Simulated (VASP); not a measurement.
# ZnAg (Pm-3m) in VASP: relaxation of cell and atoms with r2SCAN

Aim: the relaxation of cell and atoms of ZnAg with r2SCAN.

All numbers are computed with VASP 6.6.1; they aren't measurements. Logs are shortened: lines on timing, memory, paths and dates and some standing lists are left out, and cuts for length are marked.

## 1. The cell of the first run

It takes space group Pm-3m (No. 221, cubic). Conventional cell: a = 3.260 Å, b = 3.260 Å, c = 3.260 Å, α = 90.00°, β = 90.00°, γ = 90.00°. Within 3.7 Å of Zn (site symmetry m-3m) lie 8 Ag at 2.82 Å and 6 Zn at 3.26 Å. Within 3.7 Å of Ag (site symmetry m-3m) lie 8 Zn at 2.82 Å and 6 Ag at 3.26 Å.

## 2. Relaxation of cell and atoms, r2SCAN

Contents of POSCAR:

```
ZnAg
1.0
    3.2600000000      0.0000000000      0.0000000000
    0.0000000000      3.2600000000      0.0000000000
    0.0000000000      0.0000000000      3.2600000000
Zn Ag
1 1
Direct
    0.0000000000      0.0000000000      0.0000000000
    0.5000000000      0.5000000000      0.5000000000
```

Contents of INCAR.step1:

```
SYSTEM = ZnAg
PREC = Accurate
ENCUT = 600
ISMEAR = -1
SIGMA = 0.1
LREAL = .False.
LASPH = .True.
NELM = 80
GGA = PE
ALGO = Normal
EDIFF = 1E-4
LWAVE = .True.
LCHARG = .False.
```

Contents of INCAR.step2:

```
SYSTEM = ZnAg
PREC = Accurate
ENCUT = 600
EDIFF = 1E-6
ISMEAR = -1
SIGMA = 0.1
LREAL = .False.
LASPH = .True.
NELM = 80
ALGO = Normal
ISIF = 3
LWAVE = .False.
LCHARG = .False.
METAGGA = R2SCAN
LMIXTAU = .True.
IBRION = 2
NSW = 60
EDIFFG = -0.02
ISTART = 1
```

Contents of KPOINTS:

```
regular mesh
0
Gamma
  13 13 13
  0 0 0
```

Potentials or basis: VASP PAW PBE potentials, release 64 (Zn, Ag).

The run is started by

```sh
$ cat potpaw_PBE.64/Zn/POTCAR potpaw_PBE.64/Ag/POTCAR > POTCAR
$ cp INCAR.step1 INCAR
$ mpirun -np 1 vasp_std > vasp.out
$ cp INCAR.step2 INCAR
$ mpirun -np 1 vasp_std > vasp.out
```

OUTCAR:

```text
SYSTEM = ZnAg
   PREC = Accurate
   ENCUT = 600
   EDIFF = 1E-6
   ISMEAR = -1
   LREAL = .False.
   LASPH = .True.
   NELM = 80
   ISIF = 3
   METAGGA = R2SCAN
   IBRION = 2
   NSW = 60
   EDIFFG = -0.02
   ISTART = 1

 ion  position               nearest neighbor table
   1  0.000  0.000  0.000-   2 2.82   2 2.82   2 2.82   2 2.82   2 2.82   2 2.82   2 2.82   2 2.82

   2  0.500  0.500  0.500-   1 2.82   1 2.82   1 2.82   1 2.82   1 2.82   1 2.82   1 2.82   1 2.82

  LATTYP: Found a simple cubic cell.
 ALAT       =     3.2600000000

  Lattice vectors:

 A1 = (   3.2600000000,   0.0000000000,   0.0000000000)
 A2 = (   0.0000000000,   3.2600000000,   0.0000000000)
 A3 = (   0.0000000000,   0.0000000000,   3.2600000000)

Analysis of symmetry for initial positions (statically):
=====================================================================
 Subroutine PRICEL returns:
 Original cell was already a primitive cell.

 Routine SETGRP: Setting up the symmetry group for a
 simple cubic supercell.

 Subroutine GETGRP returns: Found 48 space group operations
 (whereof 48 operations were pure point group operations)
 out of a pool of 48 trial point group operations.

The static configuration has the point symmetry O_h .

Analysis of symmetry for dynamics (positions and initial velocities):
=====================================================================
 Subroutine PRICEL returns:
 Original cell was already a primitive cell.

 Routine SETGRP: Setting up the symmetry group for a
 simple cubic supercell.

 Subroutine GETGRP returns: Found 48 space group operations
 (whereof 48 operations were pure point group operations)
 out of a pool of 48 trial point group operations.

The dynamic configuration has the point symmetry O_h .

 Subroutine INISYM returns: Found 48 space group operations
 (whereof 48 operations are pure point group operations),
 and found     1 'primitive' translations

----------------------------------------------------------------------------------------

                                     Primitive cell

  volume of cell :      34.6460

  direct lattice vectors                    reciprocal lattice vectors
     3.260000000  0.000000000  0.000000000     0.306748466  0.000000000  0.000000000
     0.000000000  3.260000000  0.000000000     0.000000000  0.306748466  0.000000000
     0.000000000  0.000000000  3.260000000     0.000000000  0.000000000  0.306748466

  length of vectors
     3.260000000  3.260000000  3.260000000     0.306748466  0.306748466  0.306748466

  position of ions in fractional coordinates (direct lattice)
     0.000000000  0.000000000  0.000000000
     0.500000000  0.500000000  0.500000000

  ion indices of the primitive-cell ions
   primitive index   ion index
                 1           1
                 2           2

----------------------------------------------------------------------------------------

 KPOINTS: regular mesh

Automatic generation of k-mesh.
 Grid dimensions read from file:
 generate k-points for:   13   13   13

 Generating k-lattice:

  Cartesian coordinates                     Fractional coordinates (reciprocal lattice)
     0.023596036  0.000000000  0.000000000     0.076923077  0.000000000  0.000000000
     0.000000000  0.023596036  0.000000000     0.000000000  0.076923077  0.000000000
     0.000000000  0.000000000  0.023596036     0.000000000  0.000000000  0.076923077

  Length of vectors
     0.023596036  0.023596036  0.023596036

  Shift w.r.t. Gamma in fractional coordinates (k-lattice)
     0.000000000  0.000000000  0.000000000

 Subroutine IBZKPT returns following result:
 ===========================================

 Found     84 irreducible k-points:

 Following reciprocal coordinates:
            Coordinates               Weight
  0.000000  0.000000  0.000000      1.000000
  0.076923  0.000000  0.000000      6.000000
  0.153846  0.000000  0.000000      6.000000
  0.230769  0.000000  0.000000      6.000000
  0.307692  0.000000  0.000000      6.000000
  0.384615  0.000000  0.000000      6.000000
[... 16 lines left out ...]
  0.307692  0.307692  0.000000     12.000000
  0.384615  0.307692  0.000000     24.000000
 [... further k-points ...]
   k-points           NKPTS =     84   k-points in BZ     NKDIM =     84   number of bands    NBANDS=     15
   number of dos      NEDOS =    301   number of ions     NIONS =      2
   total plane-waves  NPLWV =  21952
   dimension x,y,z NGX =    28 NGY =   28 NGZ =   28
   dimension x,y,z NGXF=    56 NGYF=   56 NGZF=   56
   ions per type =               1   1
   NGX,Y,Z   is equivalent  to a cutoff of  14.28, 14.28, 14.28 a.u.
   NGXF,Y,Z  is equivalent  to a cutoff of  28.56, 28.56, 28.56 a.u.
 SYSTEM =  ZnAg
   PREC   = accura    normal or accurate (medium, high low for compatibility)
   ISTART =      1    job   : 0-new  1-cont  2-samecut
   ICHARG =      0    charge: 1-file 2-atom 10-const
   ISPIN  =      1    spin polarized calculation?
   LNONCOLLINEAR =      F non collinear calculations
   LSORBIT =      F    spin-orbit coupling
   LASPH  =      T    aspherical Exc in radial PAW
   ENCUT  =  600.0 eV  44.10 Ry    6.64 a.u.   6.51  6.51  6.51*2*pi/ulx,y,z
   NELM   =     80;   NELMIN=  2; NELMDL=  0     # of ELM steps
   EDIFF  = 0.1E-05   stopping-criterion for ELM
   LREAL  =      F    real-space projection
   EDIFFG = -.2E-01   stopping-criterion for IOM
   NSW    =     60    number of steps for IOM
   IBRION =      2    ionic relax: 0-MD 1-quasi-New 2-CG
   NFREE  =      1    steps in history (QN), initial steepest desc. (CG)
   ISIF   =      3    stress and relaxation
   ISYM   =      2    0-nonsym 1-usesym 2-fastsym
   POTIM  = 0.5000    time-step for ionic-motion
   TEBEG  =    0.0;   TEEND  =   0.0 temperature during run
   PSTRESS=    0.0 pullay stress
   NELECT =      23.0000    total number of electrons
   NUPDOWN=      -1.0000    fix difference up-down
   EMIN   =  10.00;   EMAX   =-10.00  energy-range for DOS
   EFERMI =   0.00;   METHOD = LEGACY
   ISMEAR =    -1;   SIGMA  =   0.10  broadening in eV -4-tet -1-fermi 0-gaus
   EFERMI_NEDOS =   21; number of points for ismear=-14 and -15
   IALGO  =     38    algorithm
   IMIX   =      4    mixing-type and parameters
     AMIX     =   0.40;   BMIX     =  1.00
     AMIX_MAG =   1.60;   BMIX_MAG =  1.00
  volume/ion in A,a.u.               =      17.32       116.90
  Fermi-wavevector in a.u.,A,eV,Ry     =   1.428126  2.698767 27.749677  2.039544
  Thomas-Fermi vector in A             =   2.548221
   LORBIT       =      0    0 simple, 1 ext, 2 COOP (PROOUT), +10 PAW based schemes
   METAGGA = R2SCAN    functional components
   LHFCALC =     F    Hartree Fock is set to
   AEXX    =    0.0000 exact exchange contribution
   IVDW    =     0    specifies the selected vdW correction
   LEPSILON=     F    determine dielectric tensor
   LRPA    =     F    only Hartree local field effects (RPA)
 conjugate gradient relaxation of ions
 non-spin polarized calculation
  energy-cutoff  :      600.00
  volume of cell :       34.65
 maximum number of plane-waves:      1189
 NGX is ok and might be reduce to    28
   NGX = 13   NGY = 13   NGZ = 13

--------------------------------------- Ionic step        1  -------------------------------------------

 number of electron      23.0000025 magnetization

 Free energy of the ion-electron system (eV)
  ---------------------------------------------------
  ext. energy  EPLUGINS =         0.00000000
  ---------------------------------------------------
  free energy    TOTEN  =       -30.21743430 eV

  energy without entropy =      -30.19989665  energy(sigma->0) =      -30.20866548

 E-fermi :   5.2588     XC(G=0): -12.4413

 val. band max:        5.2376801926   @ k =   0.3846   0.3077   0.1538
 cond. band min:       5.3097476240   @ k =   0.3077   0.1538   0.0000
 fundamental gap:      0.0720674314
 Fermi energy:         5.2587750676

 k-point     1 :       0.0000    0.0000    0.0000
  band No.  band energies     occupation
      1      -3.8009      2.00000
      2      -2.6990      2.00000
      3      -2.6990      2.00000
      4      -2.2503      2.00000
      5      -2.2503      2.00000
      6      -2.2503      2.00000
      7      -0.1926      2.00000
      8      -0.1926      2.00000
      9       0.8327      2.00000
     10       0.8327      2.00000
     11       0.8327      2.00000
     12      10.6861      0.00000
     13      10.6861      0.00000
     14      10.6861      0.00000
     15      14.9461      0.00000

 k-point     2 :       0.0769    0.0000    0.0000
  band No.  band energies     occupation
      1      -3.7063      2.00000
      2      -2.6861      2.00000
      3      -2.6784      2.00000
      4      -2.2525      2.00000
      5      -2.2525      2.00000
      6      -2.2450      2.00000
      7      -0.1999      2.00000
      8      -0.1702      2.00000
      9       0.7912      2.00000
     10       0.7912      2.00000
     11       0.8280      2.00000
     12       9.8318      0.00000
     13      10.8370      0.00000
     14      10.8370      0.00000
     15      15.2303      0.00000
[... 445 lines left out ...]
 VOLUME and BASIS-vectors are now :
 -----------------------------------------------------------------------------
  energy-cutoff  :      600.00
  volume of cell :       30.13
      direct lattice vectors                 reciprocal lattice vectors
     3.111856454 -0.000000000  0.000000000     0.321351584  0.000000000  0.000000000
    -0.000000000  3.111856454  0.000000000     0.000000000  0.321351584  0.000000000
    -0.000000000 -0.000000000  3.111856454    -0.000000000 -0.000000000  0.321351584

 POSITION                                       TOTAL-FORCE (eV/Angst)
 -----------------------------------------------------------------------------------
      0.00000      0.00000      0.00000         0.000000      0.000000      0.000000
      1.55593      1.55593      1.55593        -0.000000     -0.000000      0.000000
 -----------------------------------------------------------------------------------
    total drift:                                0.000000      0.000000      0.000000

  FREE ENERGIE OF THE ION-ELECTRON SYSTEM (eV)
  ---------------------------------------------------
  free  energy   TOTEN  =       -30.3207434978 eV

  energy  without entropy=      -30.3040881254  energy(sigma->0) =      -30.31241581

--------------------------------------- Ionic step        3  -------------------------------------------

 number of electron      22.9999999 magnetization

 Free energy of the ion-electron system (eV)
  ---------------------------------------------------
  ext. energy  EPLUGINS =         0.00000000
  ---------------------------------------------------
  free energy    TOTEN  =       -30.33035759 eV

  energy without entropy =      -30.31353628  energy(sigma->0) =      -30.32194693

 E-fermi :   6.4309     XC(G=0): -13.1551

 val. band max:        6.3932337405   @ k =   0.4615   0.3077   0.3077
 cond. band min:       6.4347200668   @ k =   0.3846   0.2308   0.2308
 fundamental gap:      0.0414863263
 Fermi energy:         6.4309411845

 k-point     1 :       0.0000    0.0000    0.0000
  band No.  band energies     occupation
      1      -3.5078      2.00000
      2      -1.9377      2.00000
      3      -1.9377      2.00000
      4      -1.2975      2.00000
      5      -1.2975      2.00000
      6      -1.2975      2.00000
      7       0.5998      2.00000
      8       0.5998      2.00000
      9       1.7936      2.00000
     10       1.7936      2.00000
     11       1.7936      2.00000
     12      12.1212      0.00000
     13      12.1212      0.00000
     14      12.1212      0.00000
     15      17.6100      0.00000

 k-point     2 :       0.0769    0.0000    0.0000
  band No.  band energies     occupation
      1      -3.4049      2.00000
      2      -1.9180      2.00000
      3      -1.9097      2.00000
      4      -1.2993      2.00000
      5      -1.2993      2.00000
      6      -1.2896      2.00000
      7       0.5860      2.00000
      8       0.6234      2.00000
      9       1.7399      2.00000
     10       1.7399      2.00000
     11       1.7861      2.00000
     12      11.2632      0.00000
     13      12.2933      0.00000
     14      12.2933      0.00000
     15      17.7138      0.00000
[... 409 lines left out ...]
 VOLUME and BASIS-vectors are now :
 -----------------------------------------------------------------------------
  energy-cutoff  :      600.00
  volume of cell :       31.03
      direct lattice vectors                 reciprocal lattice vectors
     3.142380622 -0.000000000  0.000000000     0.318230068  0.000000000  0.000000000
    -0.000000000  3.142380622  0.000000000     0.000000000  0.318230068  0.000000000
    -0.000000000 -0.000000000  3.142380622    -0.000000000 -0.000000000  0.318230068

 POSITION                                       TOTAL-FORCE (eV/Angst)
 -----------------------------------------------------------------------------------
      0.00000      0.00000      0.00000         0.000000      0.000000      0.000000
      1.57119      1.57119      1.57119        -0.000000     -0.000000      0.000000
 -----------------------------------------------------------------------------------
    total drift:                                0.000000      0.000000      0.000000

  FREE ENERGIE OF THE ION-ELECTRON SYSTEM (eV)
  ---------------------------------------------------
  free  energy   TOTEN  =       -30.3303575903 eV

  energy  without entropy=      -30.3135362788  energy(sigma->0) =      -30.32194693

 reached required accuracy - stopping structural energy minimisation
```

Run time: 3.9 min. Hardware: 1 thread of AMD EPYC 9R45 (Zen 5), shared host; peak memory 0.19 GiB.

What came out:

```
Free energy                           : -30.3304 eV
Relaxed volume                        : 15.51 Å³/atom
Relaxed cell                          : a = 3.142 Å, b = 3.142 Å, c = 3.142 Å, α = 90.00°, β = 90.00°, γ = 90.00°
Space group after relaxing (to 0.1 Å) : Pm-3m (No. 221)
Energy gained by relaxing             : 56.5 meV/atom
Ionic steps                           : 3
Pressure after relaxing               : 0.1 GPa
Band gap on the k mesh                : zero (an odd number of electrons rules out a gap without spin polarisation)
```

The path:
```
step  energy change (eV)  largest force (eV/Å)  pressure (GPa)  volume (Å³)
   1              0.0000                0.0000           -8.71        34.65
   2             -0.1033                0.0000            3.64        30.13
   3             -0.1129                0.0000            0.11        31.03
```

Final structure:
```cif
data_structure
_symmetry_space_group_name_H-M 'P 1'
_symmetry_Int_Tables_number 1
_cell_length_a 3.1424
_cell_length_b 3.1424
_cell_length_c 3.1424
_cell_angle_alpha 90.000
_cell_angle_beta 90.000
_cell_angle_gamma 90.000
_cell_volume 31.03
loop_
_atom_site_label
_atom_site_type_symbol
_atom_site_fract_x
_atom_site_fract_y
_atom_site_fract_z
_atom_site_occupancy
Zn1 Zn 0.00000 0.00000 0.00000 1
Ag1 Ag 0.50000 0.50000 0.50000 1
```

Caveat: the PAW data sets were made with another functional, which shifts forces and pressure a little.

The gap in the log of VASP goes by the Fermi energy; the results here count the filled bands.